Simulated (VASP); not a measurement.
# Sr: surface energy and work function by face, part 3 of 6

Aim: compare the low-index faces of Sr at one level of theory.

VASP 6.6.1; PBE; plane waves and PAW (Sr_sv).

So far. Step 3 (The bulk reference, job self-consistent run, k-mesh …): The run ends at a pressure of -0.02 GPa. Step 4 (Relaxing the slab, 7 atoms, face Sr(111)): The run ended after 4 ionic steps, 0.004 eV below its first step, once the forces on the free atoms met EDIFFG = -0.03.

## (5) Potential and states of the slab, 7 atoms, face Sr(111)

A static run writes the electrostatic potential without exchange and correlation (LVHAR), which is flat in the vacuum and gives the level to count from. The dipole correction cancels the field that unlike faces would set up across the vacuum.

Input file INCAR:

```
SYSTEM = Sr
PREC = Normal
ENCUT = 320
EDIFF = 1E-06
NELM = 120
ISMEAR = 1
SIGMA = 0.15
LREAL = .FALSE.
ALGO = Fast
GGA = PE
NBANDS = 43
LORBIT = 11
LWAVE = .FALSE.
LCHARG = .TRUE.
KPAR = 4
LASPH = .TRUE.
IDIPOL = 3
LDIPOL = .TRUE.
DIPOL = 0.5 0.5 0.5
LVHAR = .TRUE.
LVACPOTAV = .TRUE.
NEDOS = 1500
```

Input file POSCAR:

```
Sr
1.0
    4.2588830466      0.0000000000      0.0000000000
    2.1294415233      3.6883009101      0.0000000000
    0.0000000000      0.0000000000     35.8641806765
Sr
7
Direct
    0.0000000000      0.0000000000      0.2098034853
    0.3333333300      0.3333333300      0.3054934252
    0.6666666700      0.6666666700      0.4029235006
    0.0000000000      0.0000000000      0.5000000000
    0.3333333300      0.3333333300      0.5970764994
    0.6666666700      0.6666666700      0.6945065748
    0.0000000000      0.0000000000      0.7901965147
```

Input file KPOINTS:

```
Automatic mesh
0
Gamma
9 9 1
0 0 0
```

Potentials, in the order of the species: Sr_sv (PBE family, release 64).

On the command line:

```bash
$ mpirun -np 4 vasp_std
```

Output:

```text
[... set-up lines as in an earlier step ...]
 entering main loop
       N       E                     dE             d eps       ncg     rms          rms(c)
DAV:   1     0.345506807679E+03    0.34551E+03   -0.27276E+04  1400   0.916E+02
DAV:   2     0.307844680735E+02   -0.31472E+03   -0.31025E+03  1156   0.255E+02
DAV:   3    -0.636530880525E+01   -0.37150E+02   -0.36694E+02  1522   0.514E+01
DAV:   4    -0.111335914027E+02   -0.47683E+01   -0.47471E+01  1736   0.198E+01
DAV:   5    -0.114296064496E+02   -0.29602E+00   -0.29543E+00  1600   0.400E+00    0.315E+01
RMM:   6    -0.133817930408E+02   -0.19522E+01   -0.58962E+00  1385   0.361E+00    0.247E+01
RMM:   7    -0.253422694167E+02   -0.11960E+02   -0.12202E+01  1382   0.502E+00    0.387E+01
RMM:   8    -0.107791783276E+02    0.14563E+02   -0.19484E+00  1312   0.381E+00    0.631E+00
RMM:   9    -0.108498132492E+02   -0.70635E-01   -0.35591E-01  1492   0.147E+00    0.649E+00
RMM:  10    -0.108927548174E+02   -0.42942E-01   -0.15262E-01  1524   0.663E-01    0.648E+00
RMM:  11    -0.107507211671E+02    0.14203E+00   -0.12462E-01  1398   0.778E-01    0.106E+00
RMM:  12    -0.107692144369E+02   -0.18493E-01   -0.14263E-01  1524   0.480E-01    0.316E+00
RMM:  13    -0.108064769668E+02   -0.37263E-01   -0.97549E-02  1646   0.329E-01    0.451E+00
RMM:  14    -0.107974708568E+02    0.90061E-02   -0.70110E-02  1636   0.245E-01    0.365E+00
RMM:  15    -0.107653340661E+02    0.32137E-01   -0.31928E-02  1419   0.291E-01    0.119E+00
RMM:  16    -0.107651775560E+02    0.15651E-03   -0.22849E-02  1398   0.280E-01    0.200E+00
RMM:  17    -0.107629981294E+02    0.21794E-02   -0.12036E-02  1337   0.153E-01    0.666E-01
RMM:  18    -0.107636889603E+02   -0.69083E-03   -0.10084E-02  1412   0.943E-02    0.450E-01
RMM:  19    -0.107638785217E+02   -0.18956E-03   -0.68730E-03  1416   0.981E-02    0.347E-01
RMM:  20    -0.107645051662E+02   -0.62664E-03   -0.66535E-03  1487   0.766E-02    0.451E-01
RMM:  21    -0.107646716949E+02   -0.16653E-03   -0.43276E-03  1518   0.598E-02    0.136E-01
RMM:  22    -0.107650436101E+02   -0.37192E-03   -0.39429E-03  1597   0.414E-02    0.409E-02
RMM:  23    -0.107653358925E+02   -0.29228E-03   -0.27727E-03  1405   0.324E-02    0.485E-02
RMM:  24    -0.107656269103E+02   -0.29102E-03   -0.26282E-03  1442   0.306E-02    0.606E-02
RMM:  25    -0.107658051049E+02   -0.17819E-03   -0.19658E-03  1328   0.242E-02    0.376E-02
RMM:  26    -0.107659801913E+02   -0.17509E-03   -0.18057E-03  1185   0.207E-02    0.292E-02
RMM:  27    -0.107661298815E+02   -0.14969E-03   -0.14118E-03  1097   0.191E-02    0.385E-02
RMM:  28    -0.107662773321E+02   -0.14745E-03   -0.12850E-03  1172   0.195E-02    0.221E-02
WARNING in EDDRMM: call to ZHEGV failed, returncode =   6  3     29
RMM:  29    -0.107663853416E+02   -0.10801E-03   -0.10255E-03   968   0.149E-02    0.868E-03
WARNING in EDDRMM: call to ZHEGV failed, returncode =   6  3     29
RMM:  30    -0.107664904041E+02   -0.10506E-03   -0.93411E-04   997   0.135E-02    0.250E-03
RMM:  31    -0.107665716993E+02   -0.81295E-04   -0.75781E-04   805   0.116E-02    0.786E-03
RMM:  32    -0.107666443473E+02   -0.72648E-04   -0.70137E-04   754   0.105E-02    0.860E-03
RMM:  33    -0.107667019088E+02   -0.57562E-04   -0.57248E-04   789   0.981E-03    0.754E-03
RMM:  34    -0.107667546783E+02   -0.52769E-04   -0.53537E-04   606   0.874E-03    0.104E-02
RMM:  35    -0.107667987920E+02   -0.44114E-04   -0.44187E-04   569   0.813E-03    0.146E-02
RMM:  36    -0.107668395239E+02   -0.40732E-04   -0.41549E-04   553   0.760E-03    0.162E-02
RMM:  37    -0.107668731904E+02   -0.33667E-04   -0.34340E-04   499   0.714E-03    0.182E-02
RMM:  38    -0.107669056501E+02   -0.32460E-04   -0.32585E-04   490   0.672E-03    0.213E-02
RMM:  39    -0.107669331927E+02   -0.27543E-04   -0.27189E-04   485   0.642E-03    0.253E-02
RMM:  40    -0.107669582905E+02   -0.25098E-04   -0.25759E-04   448   0.604E-03    0.268E-02
RMM:  41    -0.107669794647E+02   -0.21174E-04   -0.21531E-04   449   0.578E-03    0.287E-02
RMM:  42    -0.107669993623E+02   -0.19898E-04   -0.20473E-04   448   0.551E-03    0.298E-02
RMM:  43    -0.107670167691E+02   -0.17407E-04   -0.17217E-04   446   0.529E-03    0.321E-02
RMM:  44    -0.107670329099E+02   -0.16141E-04   -0.16438E-04   439   0.506E-03    0.336E-02
RMM:  45    -0.107670462702E+02   -0.13360E-04   -0.13812E-04   440   0.485E-03    0.346E-02
RMM:  46    -0.107670593720E+02   -0.13102E-04   -0.13247E-04   429   0.465E-03    0.360E-02
RMM:  47    -0.107670703479E+02   -0.10976E-04   -0.11185E-04   428   0.447E-03    0.373E-02
RMM:  48    -0.107670808629E+02   -0.10515E-04   -0.10750E-04   422   0.429E-03    0.382E-02
RMM:  49    -0.107670897791E+02   -0.89162E-05   -0.90993E-05   413   0.414E-03    0.392E-02
RMM:  50    -0.107670985294E+02   -0.87503E-05   -0.88003E-05   403   0.398E-03    0.404E-02
RMM:  51    -0.107671057069E+02   -0.71775E-05   -0.74561E-05   412   0.384E-03    0.410E-02
RMM:  52    -0.107671127882E+02   -0.70813E-05   -0.72367E-05   400   0.372E-03    0.419E-02
RMM:  53    -0.107671186545E+02   -0.58663E-05   -0.61397E-05   396   0.359E-03    0.425E-02
RMM:  54    -0.107671245514E+02   -0.58969E-05   -0.59907E-05   389   0.349E-03    0.434E-02
RMM:  55    -0.107671294695E+02   -0.49182E-05   -0.51035E-05   389   0.339E-03    0.440E-02
RMM:  56    -0.107671352348E+02   -0.57653E-05   -0.50328E-05   404   0.330E-03    0.456E-02
RMM:  57    -0.107671401567E+02   -0.49218E-05   -0.43032E-05   408   0.323E-03    0.471E-02
RMM:  58    -0.107671433774E+02   -0.32208E-05   -0.42008E-05   384   0.308E-03    0.468E-02
RMM:  59    -0.107671445755E+02   -0.11981E-05   -0.35580E-05   538   0.321E-03    0.449E-02
RMM:  60    -0.107671459222E+02   -0.13467E-05   -0.35048E-05   598   0.329E-03    0.430E-02
RMM:  61    -0.107671479909E+02   -0.20687E-05   -0.29836E-05   467   0.301E-03    0.424E-02
RMM:  62    -0.107671505005E+02   -0.25095E-05   -0.29477E-05   443   0.292E-03    0.423E-02
WARNING in EDDRMM: call to ZHEGV failed, returncode =   6  3     35
RMM:  63    -0.107671513579E+02   -0.85746E-06   -0.25241E-05   605   0.308E-03    0.406E-02
RMM:  64    -0.107671544226E+02   -0.30647E-05   -0.25133E-05   431   0.265E-03    0.418E-02
RMM:  65    -0.107671551822E+02   -0.75957E-06   -0.21325E-05   460   0.266E-03    0.405E-02
RMM:  66    -0.107671553116E+02   -0.12939E-06   -0.21544E-05   569   0.285E-03    0.380E-02
RMM:  67    -0.107671569003E+02   -0.15886E-05   -0.18205E-05   431   0.256E-03    0.380E-02
RMM:  68    -0.107671589692E+02   -0.20689E-05   -0.18363E-05   404   0.243E-03    0.388E-02
RMM:  69    -0.107671600286E+02   -0.10594E-05   -0.15658E-05   417   0.242E-03    0.384E-02
RMM:  70    -0.107671607930E+02   -0.76440E-06   -0.15948E-05   509   0.249E-03    0.371E-02
RMM:  71    -0.107671634608E+02   -0.26678E-05   -0.13705E-05   398   0.217E-03    0.391E-02
RMM:  72    -0.107671640504E+02   -0.58956E-06   -0.13878E-05   408   0.218E-03    0.380E-02
RMM:  73    -0.107671629533E+02    0.10971E-05   -0.11976E-05   578   0.252E-03    0.348E-02
RMM:  74    -0.107671634459E+02   -0.49262E-06   -0.12101E-05   497   0.230E-03    0.340E-02
RMM:  75    -0.107671644377E+02   -0.99175E-06   -0.10452E-05   423   0.209E-03    0.342E-02
RMM:  76    -0.107671642654E+02    0.17226E-06   -0.10789E-05   549   0.229E-03    0.327E-02
RMM:  77    -0.107671645941E+02   -0.32868E-06   -0.91686E-06   442   0.214E-03
 -----------------------------------------------------------------------------
|                                                                             |
|           W    W    AA    RRRRR   N    N  II  N    N   GGGG   !!!           |
|           W    W   A  A   R    R  NN   N  II  NN   N  G    G  !!!           |
|           W    W  A    A  R    R  N N  N  II  N N  N  G       !!!           |
|           W WW W  AAAAAA  RRRRR   N  N N  II  N  N N  G  GGG   !            |
|           WW  WW  A    A  R   R   N   NN  II  N   NN  G    G                |
|           W    W  A    A  R    R  N    N  II  N    N   GGGG   !!!           |
|                                                                             |
|     Did not find any points to average over, which means that no vacuum     |
|     field-free region was found. Please increase the size of  your cell     |
|     in the dimension of the dipole correction to obtain accurate            |
|     workfunction values.                                                    |
|                                                                             |
 -----------------------------------------------------------------------------

   1 F= -.10767165E+02 E0= -.10764410E+02  d E =-.826373E-02
```

Wall time 74 s (4 MPI ranks of Intel Xeon 6975P-C (Granite Rapids), shared host); peak memory 1.2 GiB.

Parts of OUTCAR (step 5):

```text
   NELECT =      70.0000    total number of electrons

 dipolmoment           0.000000      0.000000     -0.000000 electrons x Angstroem

 E-fermi :   0.3540

 k-point     1 :       0.0000    0.0000    0.0000
  band No.  band energies     occupation
    ...
     32      -2.4039      2.00000
     33      -1.9220      2.00000
     34      -1.4258      2.00000
     35      -0.9942      2.00000
     36       0.3964      0.54211
     37       0.5304     -0.07013
     38       0.7960     -0.00025
     39       1.1023     -0.00000
     40       1.4814     -0.00000
     41       1.8841     -0.00000
    ...

  Total        0.2371687      0.2371687     -0.6027207     -0.0000000     -0.0000000     -0.0000000
  in kB        0.6745047      0.6745047     -1.7141298     -0.0000000     -0.0000000     -0.0000000
  external PRESSURE =      -0.1217068 kB  Pullay stress =       0.0000000 kB

 POSITION                                       TOTAL-FORCE (eV/Angst)
 -----------------------------------------------------------------------------------
      0.00000      0.00000      7.52443         0.000000     -0.000000      0.032031
      2.12944      1.22943     10.95627        -0.000000     -0.000000     -0.009865
      4.25888      2.45887     14.45052         0.000000      0.000000     -0.018291
      0.00000      0.00000     17.93209         0.000000     -0.000000      0.000000
      2.12944      1.22943     21.41366        -0.000000     -0.000000      0.018291
      4.25888      2.45887     24.90791        -0.000000      0.000000      0.009865
      0.00000      0.00000     28.33975         0.000000     -0.000000     -0.032031
 -----------------------------------------------------------------------------------
    total drift:                                0.000000     -0.000000     -0.000000

  FREE ENERGIE OF THE ION-ELECTRON SYSTEM (eV)
  ---------------------------------------------------
  free  energy   TOTEN  =       -10.7671645941 eV

  energy  without entropy=      -10.7589008596  energy(sigma->0) =      -10.76441002

 vacuum level on the upper side and lower side of the slab         2.938         2.938

[... 7 parts as in an earlier step ...]

[... 10 further parts left out ...]
```

Numbers from this step:

```
electronic cycles                          : 77
Fermi energy                               : 0.354 eV
dipole moment                              : 0, 0, 0 e·Å
vacuum levels                              : 2.938, 2.938 eV
work functions of the upper and lower face : 2.584, 2.584 eV
```

Zero at the Fermi level. The planar average of the electrostatic potential by height:

```
height (Å)  planar average of the electrostatic potential (eV)
         0                                                2.59
         1                                                2.59
         2                                                2.59
         3                                                2.58
         4                                                2.54
         5                                                2.28
         6                                               0.891
         7                                               -3.91
         8                                               -3.85
         9                                                1.24
        10                                              -0.893
        11                                               -5.19
        12                                              -0.410
        13                                                1.26
        14                                               -3.98
        15                                               -3.43
        16                                                1.43
        17                                               -1.07
        18                                               -5.20
        19                                              -0.269
        20                                                1.15
        21                                               -4.15
        22                                               -3.22
        23                                                1.49
        24                                               -1.23
        25                                               -5.14
        26                                              -0.114
        27                                               0.904
        28                                               -4.51
        29                                               -3.20
        30                                                1.23
        31                                                2.35
        32                                                2.55
        33                                                2.58
        34                                                2.59
        35                                                2.59
```

Density of states in the PAW spheres, an atom over height of the layer and energy from the Fermi level.

Values in states/eV, 22 rows by 7 columns, each cell a mean:
```
0.368 0.552 0.544 0.544 0.544 0.552 0.368
0.297 0.278 0.266 0.265 0.266 0.278 0.297
0.152 0.142 0.147 0.150 0.147 0.142 0.152
0.159 0.179 0.180 0.180 0.180 0.179 0.159
0.105 0.109 0.110 0.118 0.110 0.109 0.105
0.082 0.094 0.091 0.080 0.091 0.094 0.082
0.053 0.046 0.044 0.054 0.044 0.046 0.053
0.045 0.046 0.049 0.043 0.049 0.046 0.045
0.030 0.029 0.027 0.027 0.027 0.029 0.030
0.016 0.023 0.020 0.022 0.020 0.023 0.016
0.004 0.008 0.009 0.008 0.009 0.008 0.004
0.000 0.000 0.000 0.000 0.000 0.000 0.000
0.000 0.000 0.000 0.000 0.000 0.000 0.000
0.000 0.000 0.000 0.000 0.000 0.000 0.000
0.000 0.000 0.000 0.000 0.000 0.000 0.000
0.000 0.000 0.000 0.000 0.000 0.000 0.000
0.000 0.000 0.000 0.000 0.000 0.000 0.000
0.000 0.000 0.000 0.000 0.000 0.000 0.000
0.000 0.000 0.000 0.000 0.000 0.000 0.000
0.000 0.000 0.000 0.000 0.000 0.000 0.000
0.000 0.000 0.000 0.000 0.000 0.000 0.000
0.000 0.000 0.000 0.000 0.000 0.000 0.000
```
Columns: height of the layer (Å) from 7.5 to 28.3; rows upwards: energy from the Fermi level (eV) from -7.9 to 0.5.

Valence density in the ca plane at fractional y = 0.000, with atoms of Sr within 0.2 Å of it. It is the smooth field of the valence electrons, not physical close to the nuclei.

Values in e/Å³, 6 rows by 16 columns, each cell a mean:
```
2.3 1.0 0.1 0.0 0.0 0.0 0.0 0.0 0.0 0.1 1.3 2.0 0.1 0.0 0.0 0.0
0.3 0.1 0.0 0.1 0.1 0.0 0.0 0.1 0.1 0.0 0.2 0.3 0.0 0.0 0.0 0.0
0.0 0.0 0.0 0.1 0.1 0.0 0.1 0.1 0.1 0.0 0.0 0.0 0.0 0.0 0.0 0.0
0.1 0.0 0.0 0.1 0.1 0.0 0.0 0.1 0.1 0.0 0.1 0.1 0.0 0.0 0.0 0.0
0.7 0.3 0.0 0.0 0.1 0.0 0.0 0.1 0.0 0.0 0.4 0.6 0.1 0.0 0.0 0.0
2.8 1.2 0.1 0.0 0.0 0.0 0.0 0.0 0.0 0.1 1.6 2.5 0.2 0.0 0.0 0.0
```
Columns run along c (16.0 Å, from fractional 0.48 to 0.93 of the cell), rows up along a (4.3 Å). Atoms in or near the plane, at fractional coordinates: Sr at (0.50, 0.00), Sr at (0.79, 0.00).

The map of layer states is cut here 0.5 eV above the Fermi level, so it leaves out the states above that.

The vacuum level lies 2.58 eV above the Fermi level at the upper face; both faces agree, as the slab has next to no dipole.

The program found no field-free point at its default tolerance, but its printed level agrees with the flat part of the planar average.

On this mesh the fine structure of the density of states is sampling noise, and high empty states may be cut by the number of bands.

[end of part 3 of 6]

[Lines on the potential files, build, host, timing and source positions are cut from VASP's logs without a mark.]

[Logs are printed without paths, hosts, clocks, repeated set-up lines and the standing remarks that a program may print on its own settings, such as how far it seeks lower states.]

[Hosts, paths, dates, database ids (printed as entryN), source tags and the programs' standing remarks are cut or masked in the printed files.]

[Runs that stopped without an error message from VASP are left out.]

[In band tables of VASP the shares of atoms and orbitals are scaled to a sum of 1 inside the atoms' spheres.]
